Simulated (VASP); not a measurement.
# LaBi (F-43m) in VASP: notebook

LaBi is run at these levels: r2SCAN; tasks: single point.

Everything below comes from runs of VASP 6.6.1. Logs are shortened: lines on timing, memory, paths and dates and some standing lists are left out, and cuts for length are marked.

## 1. The cell of the first run

The structure is cubic, space group F-43m (No. 216). The conventional cell has a = 7.418 Å, b = 7.418 Å, c = 7.418 Å, α = 90.00°, β = 90.00°, γ = 90.00°. La (site symmetry -43m) has 4 Bi at 3.21 Å within 4.2 Å. Within 4.2 Å of Bi (site symmetry -43m) lie 4 La at 3.21 Å.

## 2. Single point, r2SCAN

File POSCAR:

```
LaBi
1.0
    0.0000000000      3.7089630100      3.7089630100
    3.7089630100      0.0000000000      3.7089630100
    3.7089630100      3.7089630100      0.0000000000
La Bi
1 1
Direct
    0.0000000000      0.0000000000      0.0000000000
    0.2500000000      0.2500000000      0.2500000000
```

File INCAR.step1:

```
ALGO = Normal ; EDIFF = 1E-5
ENCUT = 550 ; GGA = PE
GGA_COMPAT = False ; ISMEAR = 0
LASPH = True ; LCHARG = False
LMAXMIX = 6 ; LREAL = False
LWAVE = True ; NBANDS = 20
NELM = 200 ; PREC = Accurate
SIGMA = 0.05
```

File INCAR.step2:

```
ALGO = Normal ; EDIFF = 1E-6
ENCUT = 550 ; GGA_COMPAT = False
ISIF = 2 ; ISMEAR = 0
ISTART = 1 ; LASPH = True
LCHARG = False ; LMAXMIX = 6
LMIXTAU = True ; LREAL = False
LWAVE = False ; METAGGA = R2SCAN
NBANDS = 20 ; NELM = 200
PREC = Accurate ; SIGMA = 0.05
```

File KPOINTS:

```
k-points
0
Gamma
  6 6 6
```

Potentials or basis: VASP PAW PBE potentials, release 64 (La, Bi_d).

Started as:

```bash
cat potpaw_PBE.64/La/POTCAR potpaw_PBE.64/Bi_d/POTCAR > POTCAR
cp INCAR.step1 INCAR
mpirun -np 1 vasp_std > vasp.out
cp INCAR.step2 INCAR
mpirun -np 1 vasp_std > vasp.out
```

OUTCAR:

```text
EDIFF = 1E-6
   ENCUT = 550
   ISIF = 2
   ISMEAR = 0
   ISTART = 1
   LASPH = True
   LREAL = False
   METAGGA = R2SCAN
   NELM = 200
   PREC = Accurate

 ion  position               nearest neighbor table
   1  0.000  0.000  0.000-   2 3.21   2 3.21   2 3.21   2 3.21
   2  0.250  0.250  0.250-   1 3.21   1 3.21   1 3.21   1 3.21

  LATTYP: Found a face centered cubic cell.
 ALAT       =     7.4179260200

  Lattice vectors:

 A1 = (   0.0000000000,   3.7089630100,   3.7089630100)
 A2 = (   3.7089630100,   0.0000000000,   3.7089630100)
 A3 = (   3.7089630100,   3.7089630100,   0.0000000000)

Analysis of symmetry for initial positions (statically):
=====================================================================
 Subroutine PRICEL returns:
 Original cell was already a primitive cell.

 Routine SETGRP: Setting up the symmetry group for a
 face centered cubic supercell.

 Subroutine GETGRP returns: Found 24 space group operations
 (whereof 24 operations were pure point group operations)
 out of a pool of 48 trial point group operations.

The static configuration has the point symmetry T_d .

Analysis of symmetry for dynamics (positions and initial velocities):
=====================================================================
 Subroutine PRICEL returns:
 Original cell was already a primitive cell.

 Routine SETGRP: Setting up the symmetry group for a
 face centered cubic supercell.

 Subroutine GETGRP returns: Found 24 space group operations
 (whereof 24 operations were pure point group operations)
 out of a pool of 48 trial point group operations.

The dynamic configuration has the point symmetry T_d .

 Subroutine INISYM returns: Found 24 space group operations
 (whereof 24 operations are pure point group operations),
 and found     1 'primitive' translations

----------------------------------------------------------------------------------------

                                     Primitive cell

  volume of cell :     102.0440

  direct lattice vectors                    reciprocal lattice vectors
     0.000000000  3.708963010  3.708963010    -0.134808570  0.134808570  0.134808570
     3.708963010  0.000000000  3.708963010     0.134808570 -0.134808570  0.134808570
     3.708963010  3.708963010  0.000000000     0.134808570  0.134808570 -0.134808570

  length of vectors
     5.245265791  5.245265791  5.245265791     0.233495293  0.233495293  0.233495293

  position of ions in fractional coordinates (direct lattice)
     0.000000000  0.000000000  0.000000000
     0.250000000  0.250000000  0.250000000

  ion indices of the primitive-cell ions
   primitive index   ion index
                 1           1
                 2           2

----------------------------------------------------------------------------------------

 KPOINTS: k-points

Automatic generation of k-mesh.
 Grid dimensions read from file:
 generate k-points for:    6    6    6

 Generating k-lattice:

  Cartesian coordinates                     Fractional coordinates (reciprocal lattice)
    -0.022468095  0.022468095  0.022468095     0.166666667  0.000000000  0.000000000
     0.022468095 -0.022468095  0.022468095     0.000000000  0.166666667  0.000000000
     0.022468095  0.022468095 -0.022468095     0.000000000  0.000000000  0.166666667

  Length of vectors
     0.038915882  0.038915882  0.038915882

  Shift w.r.t. Gamma in fractional coordinates (k-lattice)
     0.000000000  0.000000000  0.000000000

 Subroutine IBZKPT returns following result:
 ===========================================

 Found     16 irreducible k-points:

 Following reciprocal coordinates:
            Coordinates               Weight
  0.000000  0.000000  0.000000      1.000000
  0.166667  0.000000  0.000000      8.000000
  0.333333  0.000000  0.000000      8.000000
  0.500000  0.000000  0.000000      4.000000
  0.166667  0.166667  0.000000      6.000000
  0.333333  0.166667  0.000000     24.000000
[... 8 lines left out ...]
 -0.333333  0.333333  0.166667     24.000000
 -0.333333  0.500000  0.166667     12.000000
[... 47 lines left out ...]
[... 12 lines left out ...]
     19       5.6812      0.00000
     20       5.6812      0.00000

 k-point     2 :       0.1667    0.0000    0.0000
  band No.  band energies     occupation
      1     -30.6896      2.00000
      2     -18.2364      2.00000
      3     -18.2364      2.00000
      4     -18.2312      2.00000
      5     -18.1852      2.00000
      6     -18.1852      2.00000
[... 12 lines left out ...]
     19       5.6652      0.00000
     20       5.6824      0.00000

 k-point     3 :       0.3333    0.0000    0.0000
  band No.  band energies     occupation
      1     -30.6882      2.00000
      2     -18.2333      2.00000
      3     -18.2333      2.00000
      4     -18.2172      2.00000
      5     -18.1852      2.00000
      6     -18.1852      2.00000
[... 12 lines left out ...]
     19       5.6624      0.00000
     20       5.6846      0.00000

 k-point     4 :       0.5000    0.0000    0.0000
  band No.  band energies     occupation
      1     -30.6875      2.00000
      2     -18.2318      2.00000
      3     -18.2318      2.00000
      4     -18.2101      2.00000
      5     -18.1852      2.00000
      6     -18.1852      2.00000
[... 12 lines left out ...]
     19       5.6653      0.00000
     20       5.6857      0.00000

 k-point     5 :       0.1667    0.1667    0.0000
  band No.  band energies     occupation
      1     -30.6893      2.00000
      2     -18.2349      2.00000
      3     -18.2349      2.00000
      4     -18.2309      2.00000
      5     -18.1857      2.00000
      6     -18.1848      2.00000
[... 12 lines left out ...]
     19       5.6954      0.00000
     20       5.6954      0.00000
[... 169 lines left out ...]
      6     -18.1836      2.00000
[... 12 lines left out ...]
     19       5.6979      0.00000
     20       5.7334      0.00000

 k-point    14 :       0.5000    0.3333    0.1667
  band No.  band energies     occupation
      1     -30.6872      2.00000
      2     -18.2298      2.00000
      3     -18.2282      2.00000
      4     -18.2119      2.00000
      5     -18.1864      2.00000
      6     -18.1846      2.00000
[... 12 lines left out ...]
     19       5.6759      0.00000
     20       5.7328      0.00000

 k-point    15 :      -0.3333    0.3333    0.1667
  band No.  band energies     occupation
      1     -30.6867      2.00000
      2     -18.2283      2.00000
      3     -18.2271      2.00000
      4     -18.2076      2.00000
      5     -18.1863      2.00000
      6     -18.1849      2.00000
[... 12 lines left out ...]
     19       5.6720      0.00000
     20       5.7288      0.00000

 k-point    16 :      -0.3333    0.5000    0.1667
  band No.  band energies     occupation
      1     -30.6865      2.00000
      2     -18.2266      2.00000
      3     -18.2257      2.00000
      4     -18.2069      2.00000
      5     -18.1872      2.00000
      6     -18.1844      2.00000
[... 12 lines left out ...]
     19       5.6816      0.00000
     20       5.7529      0.00000

------------------------ aborting loop because EDIFF is reached ----------------------------------------

  FORCE on cell =-STRESS in cart. coord.  units (eV):
  Direction    XX          YY          ZZ          XY          YZ          ZX
  --------------------------------------------------------------------------------------
  -------------------------------------------------------------------------------------
  Total       -0.2925280     -0.2925280     -0.2925280      0.0000000     -0.0000000      0.0000000
  in kB       -4.5929372     -4.5929372     -4.5929372      0.0000000     -0.0000000      0.0000000
  external PRESSURE =      -4.5929372 kB  Pullay stress =       0.0000000 kB

 VOLUME and BASIS-vectors are now :
 -----------------------------------------------------------------------------
  energy-cutoff  :      550.00
  volume of cell :      102.04
      direct lattice vectors                 reciprocal lattice vectors
     0.000000000  3.708963010  3.708963010    -0.134808570  0.134808570  0.134808570
     3.708963010  0.000000000  3.708963010     0.134808570 -0.134808570  0.134808570
     3.708963010  3.708963010  0.000000000     0.134808570  0.134808570 -0.134808570

 POSITION                                       TOTAL-FORCE (eV/Angst)
 -----------------------------------------------------------------------------------
      0.00000      0.00000      0.00000         0.000000      0.000000      0.000000
      1.85448      1.85448      1.85448        -0.000000     -0.000000     -0.000000
 -----------------------------------------------------------------------------------
    total drift:                                0.000000      0.000000      0.000000

  FREE ENERGIE OF THE ION-ELECTRON SYSTEM (eV)
  ---------------------------------------------------
  free  energy   TOTEN  =       -89.7731732124 eV

  energy  without entropy=      -89.7731732124  energy(sigma->0) =      -89.77317321
```

Wall time 3.6 min (1 thread of Intel Xeon 8481C, shared host); peak memory 0.29 GiB.

What came out:

```yaml
Free_energy: -89.7732 eV
Pressure: -0.5 GPa
Band_gap_on_the_k_mesh: 1.51 eV
```

Levels at points of the mesh, in eV from the valence-band top:
```tsv
k point	band 10	band 11	band 12	band 13	band 14	band 15	band 16	band 17
(0.00, 0.00, 0.00)	-9.66	-0.88	-0.88	-0.88	1.69	2.45	2.45	2.45
(0.50, 0.00, 0.00)	-9.32	-1.23	-0.56	-0.56	2.26	2.38	2.38	2.38
(0.50, 0.50, 0.00)	-9.21	-1.64	-0.01	-0.01	1.55	2.36	2.42	2.46
```

Caveat: the PAW data sets were made with another functional, which shifts forces and pressure a little; spin-orbit coupling is left out, which moves the levels of the heavy elements. A k mesh can miss the band edges.

## 3. Single point, r2SCAN (50.82 Å³/atom)

This run uses another cell than the first one, of 50.82 Å³/atom.

File POSCAR:

```
LaBi
1.0
    0.0000000000      3.7040111176      3.7040111176
    3.7040111176      0.0000000000      3.7040111176
    3.7040111176      3.7040111176      0.0000000000
La Bi
1 1
Direct
    0.0000000000      0.0000000000      0.0000000000
    0.2500000000      0.2500000000      0.2500000000
```

File INCAR.step1:

```
SYSTEM = LaBi
PREC     = Accurate       ! precision mode
ENCUT    = 550            ! plane-wave cutoff, eV
ISMEAR   = 0              ! smearing method
SIGMA    = 0.05           ! smearing width, eV
LREAL    = .False.        ! projectors in reciprocal space
LASPH    = .True.         ! aspherical terms in the spheres
NELM     = 200            ! most SCF steps
NBANDS   = 20             ! bands
GGA      = PE             ! functional
ALGO     = Normal         ! electronic algorithm
EDIFF    = 1E-5           ! SCF threshold, eV
LWAVE    = .True.         ! write WAVECAR
LCHARG   = .False.        ! write CHGCAR
GGA_COMPAT= .False.      
LMAXMIX  = 6              ! l up to which the mixer works
```

File INCAR.step2:

```
SYSTEM = LaBi
PREC     = Accurate       ! precision mode
ENCUT    = 550            ! plane-wave cutoff, eV
EDIFF    = 1E-6           ! SCF threshold, eV
ISMEAR   = 0              ! smearing method
SIGMA    = 0.05           ! smearing width, eV
LREAL    = .False.        ! projectors in reciprocal space
LASPH    = .True.         ! aspherical terms in the spheres
NELM     = 200            ! most SCF steps
ALGO     = Normal         ! electronic algorithm
ISIF     = 2              ! what is computed and relaxed
LWAVE    = .False.        ! write WAVECAR
LCHARG   = .False.        ! write CHGCAR
METAGGA  = R2SCAN         ! meta-GGA
LMIXTAU  = .True.       
NBANDS   = 20             ! bands
ISTART   = 1            
GGA_COMPAT= .False.      
LMAXMIX  = 6              ! l up to which the mixer works
```

File KPOINTS:

```
regular mesh
0
Gamma
  6 6 6
  0 0 0
```

Potentials or basis: VASP PAW PBE potentials, release 64 (La, Bi_d).

Started as:

```bash
cat potpaw_PBE.64/La/POTCAR potpaw_PBE.64/Bi_d/POTCAR > POTCAR
cp INCAR.step1 INCAR
mpirun -np 1 vasp_std > vasp.out
cp INCAR.step2 INCAR
mpirun -np 1 vasp_std > vasp.out
```

It took 3.1 min on 1 thread of Intel Xeon (Emerald Rapids), shared host; peak memory 0.29 GiB.

Results (log left out):

```yaml
Free_energy: -89.7741 eV
Pressure: -0.3 GPa
Band_gap_on_the_k_mesh: 1.51 eV
```

Levels at points of the mesh, in eV from the valence-band top:
```csv
k point,band 9,band 10,band 11,band 12,band 13,band 14,band 15,band 16,band 17,band 18
"(0.00, 0.00, 0.00)",-17.01,-9.67,-0.89,-0.89,-0.89,1.70,2.46,2.46,2.46,2.54
"(0.50, 0.00, 0.00)",-17.04,-9.33,-1.24,-0.57,-0.57,2.26,2.39,2.39,2.39,2.52
"(0.50, 0.50, 0.00)",-17.07,-9.21,-1.65,-0.01,-0.01,1.54,2.37,2.43,2.47,2.47
```

Caveat: the PAW data sets were made with another functional, which shifts forces and pressure a little; spin-orbit coupling is left out, which moves the levels of the heavy elements. A k mesh can miss the band edges.

## 4. Single point, r2SCAN

This run uses another cell than the first one, of 50.41 Å³/atom.

File POSCAR:

```
LaBi
1.0
    0.0000000000      3.6939951859      3.6939951859
    3.6939951859      0.0000000000      3.6939951859
    3.6939951859      3.6939951859      0.0000000000
La Bi
1 1
Direct
    0.0000000000      0.0000000000      0.0000000000
    0.2500000000      0.2500000000      0.2500000000
```

File INCAR.step1:

```
PREC     = Accurate       # precision mode
ENCUT    = 550            # plane-wave cutoff, eV
ISMEAR   = 0              # smearing method
SIGMA    = 0.05           # smearing width, eV
LREAL    = F              # projectors in reciprocal space
LASPH    = T              # aspherical terms in the spheres
NELM     = 200            # most SCF steps
NBANDS   = 20             # bands
GGA      = PE             # functional
ALGO     = Normal         # electronic algorithm
EDIFF    = 1E-5           # SCF threshold, eV
LWAVE    = T              # write WAVECAR
LCHARG   = F              # write CHGCAR
GGA_COMPAT= F            
LMAXMIX  = 6              # l up to which the mixer works
```

File INCAR.step2:

```
PREC     = Accurate       # precision mode
ENCUT    = 550            # plane-wave cutoff, eV
EDIFF    = 1E-6           # SCF threshold, eV
ISMEAR   = 0              # smearing method
SIGMA    = 0.05           # smearing width, eV
LREAL    = F              # projectors in reciprocal space
LASPH    = T              # aspherical terms in the spheres
NELM     = 200            # most SCF steps
ALGO     = Normal         # electronic algorithm
ISIF     = 2              # what is computed and relaxed
LWAVE    = F              # write WAVECAR
LCHARG   = F              # write CHGCAR
METAGGA  = R2SCAN         # meta-GGA
LMIXTAU  = T            
NBANDS   = 20             # bands
ISTART   = 1            
GGA_COMPAT= F            
LMAXMIX  = 6              # l up to which the mixer works
```

File KPOINTS:

```
regular mesh
0
Gamma
  6 6 6
```

Started as:

```bash
cat potpaw_PBE.64/La/POTCAR potpaw_PBE.64/Bi_d/POTCAR > POTCAR
cp INCAR.step1 INCAR
mpirun -np 1 vasp_std > vasp.out
cp INCAR.step2 INCAR
mpirun -np 1 vasp_std > vasp.out
```

It took 5.1 min on 1 thread of Intel Xeon 8481C, shared host; peak memory 0.29 GiB.

The run converged. Its results:

- Free energy: -89.7751 eV
- Pressure: -0.1 GPa
- Band gap on the k mesh: 1.50 eV

Levels at points of the mesh, in eV from the valence-band top:
```tsv
k point	band 10	band 11	band 12	band 13	band 14	band 15	band 16	band 17
(0.00, 0.00, 0.00)	-9.69	-0.90	-0.90	-0.90	1.70	2.48	2.48	2.48
(0.50, 0.00, 0.00)	-9.34	-1.25	-0.58	-0.58	2.28	2.40	2.40	2.41
(0.50, 0.50, 0.00)	-9.22	-1.67	-0.01	-0.01	1.54	2.39	2.45	2.49
```

Caveat: the PAW data sets were made with another functional, which shifts forces and pressure a little; spin-orbit coupling is left out, which moves the levels of the heavy elements.

## 5. Single point, r2SCAN (49.40 Å³/atom)

This run uses another cell than the first one, of 49.40 Å³/atom.

File POSCAR:

```
LaBi
1.0
    0.0000000000      3.6692025249      3.6692025249
    3.6692025249      0.0000000000      3.6692025249
    3.6692025249      3.6692025249      0.0000000000
La Bi
1 1
Direct
    0.0000000000      0.0000000000      0.0000000000
    0.2500000000      0.2500000000      0.2500000000
```

File INCAR.step1:

```
SYSTEM = LaBi
PREC = Accurate ; ENCUT = 550
ISMEAR = 0 ; SIGMA = 0.05
LREAL = .False. ; LASPH = .True.
NELM = 200 ; NBANDS = 20
GGA = PE ; ALGO = Normal
EDIFF = 1E-5 ; LWAVE = .True.
LCHARG = .False. ; GGA_COMPAT = .False.
LMAXMIX = 6
```

File INCAR.step2:

```
SYSTEM = LaBi
PREC = Accurate ; ENCUT = 550
EDIFF = 1E-6 ; ISMEAR = 0
SIGMA = 0.05 ; LREAL = .False.
LASPH = .True. ; NELM = 200
ALGO = Normal ; ISIF = 2
LWAVE = .False. ; LCHARG = .True.
METAGGA = R2SCAN ; LMIXTAU = .True.
LELF = .True. ; LVHAR = .True.
NBANDS = 20 ; ISTART = 1
GGA_COMPAT = .False. ; LMAXMIX = 6
```

File KPOINTS:

```
Automatic mesh
0
Gamma
  6 6 6
  0 0 0
```

Started as:

```bash
cat potpaw_PBE.64/La/POTCAR potpaw_PBE.64/Bi_d/POTCAR > POTCAR
cp INCAR.step1 INCAR
mpirun -np 1 vasp_std > vasp.out
cp INCAR.step2 INCAR
mpirun -np 1 vasp_std > vasp.out
```

It took 7.1 min on 1 thread of Intel Xeon 8481C, shared host; peak memory 0.28 GiB.

The run converged. Its results:

* Free energy: -89.7716 eV
* Pressure: 0.6 GPa
* Band gap on the k mesh: 1.48 eV

Levels at points of the mesh, in eV from the valence-band top:
| k point | band 9 | band 10 | band 11 | band 12 | band 13 | band 14 | band 15 | band 16 | band 17 | band 18 |
| --- | --- | --- | --- | --- | --- | --- | --- | --- | --- | --- |
| (0.00, 0.00, 0.00) | -16.95 | -9.74 | -0.94 | -0.94 | -0.94 | 1.71 | 2.53 | 2.53 | 2.53 | 2.61 |
| (0.50, 0.00, 0.00) | -16.98 | -9.37 | -1.27 | -0.61 | -0.61 | 2.31 | 2.44 | 2.44 | 2.45 | 2.59 |
| (0.50, 0.50, 0.00) | -17.01 | -9.24 | -1.72 | -0.01 | -0.01 | 1.52 | 2.43 | 2.50 | 2.54 | 2.54 |

Caveat: the PAW data sets were made with another functional, which shifts forces and pressure a little; spin-orbit coupling is left out, which moves the levels of the heavy elements.

## 6. Overview

| cell | gap on the mesh (eV) | pressure (GPa) |
| --- | --- | --- |
| a = 5.245 Å, angles 60.0°, 2 atoms | 1.51 | -0.5 |
| a = 5.238 Å, angles 60.0°, 2 atoms | 1.51 | -0.3 |
| a = 5.224 Å, angles 60.0°, 2 atoms | 1.50 | -0.1 |
| a = 5.189 Å, angles 60.0°, 2 atoms | 1.48 | 0.6 |

Alike in all rows: task single point; level r2SCAN; potentials or basis VASP PAW PBE potentials, release 64 (La, Bi_d); no spin polarisation; k mesh 6 × 6 × 6; cutoff (eV) 550; smearing gaussian 0.05 eV.

Caveats: the PAW data sets were made with another functional, which shifts forces and pressure a little; spin-orbit coupling is left out, which moves the levels of the heavy elements.

Absolute energies hang on the potentials; compare differences alone.
